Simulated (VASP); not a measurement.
MgSnO2, 8 atoms in the cell. Symmetry: C2/c, No. 15, monoclinic system. The conventional cell has a = 8.047 Å, b = 7.038 Å, c = 5.554 Å, α = 90.00°, β = 130.77°, γ = 90.00°. Mg (site symmetry 2) has 4 O at 1.97 to 2.06 Å as nearest neighbours. Sn (site symmetry 2) is surrounded by 4 O at 2.13 to 2.43 Å. O (site symmetry 1) has 2 Mg at 1.97 to 2.06 Å and 1 Sn at 2.13 Å as nearest neighbours. The cell was built by a generator and needn't be a form met in nature.

```yaml
Program: VASP 6.6.1
Task: relaxation of cell and atoms
Functional: PBE
Potentials_or_basis: VASP PAW PBE potentials, release 64 (Mg, Sn_d, O)
Cutoff: 520 eV
k_mesh: 6 × 6 × 6
Occupations: gaussian, width 0.03 eV
Spin: no spin polarisation
Further_INCAR_settings: ALGO = Normal; EDIFF = 1e-06; IBRION = 2; EDIFFG = -0.01; NSW = 90; ISIF = 3
```

Potentials or basis: VASP PAW PBE potentials, release 64 (Mg, Sn_d, O).

Run with:

```sh
$ cat potpaw_PBE.64/Mg/POTCAR potpaw_PBE.64/Sn_d/POTCAR potpaw_PBE.64/O/POTCAR > POTCAR
$ mpirun -np 4 vasp_std > vasp.out
```

Hardware: 4 MPI ranks on Intel(R) Xeon(R) Platinum 8259CL CPU @ 2.50GHz (Skylake/Cascade Lake), on a shared host.

Q: Estimate the wall time of this run.

A: Run time: 21 min on 4 MPI ranks on Intel(R) Xeon(R) Platinum 8259CL CPU @ 2.50GHz (Skylake/Cascade Lake), with other jobs on the host, peak memory 0.43 GiB a rank. Counts: scf iterations 156, k points 68, ion steps 21.
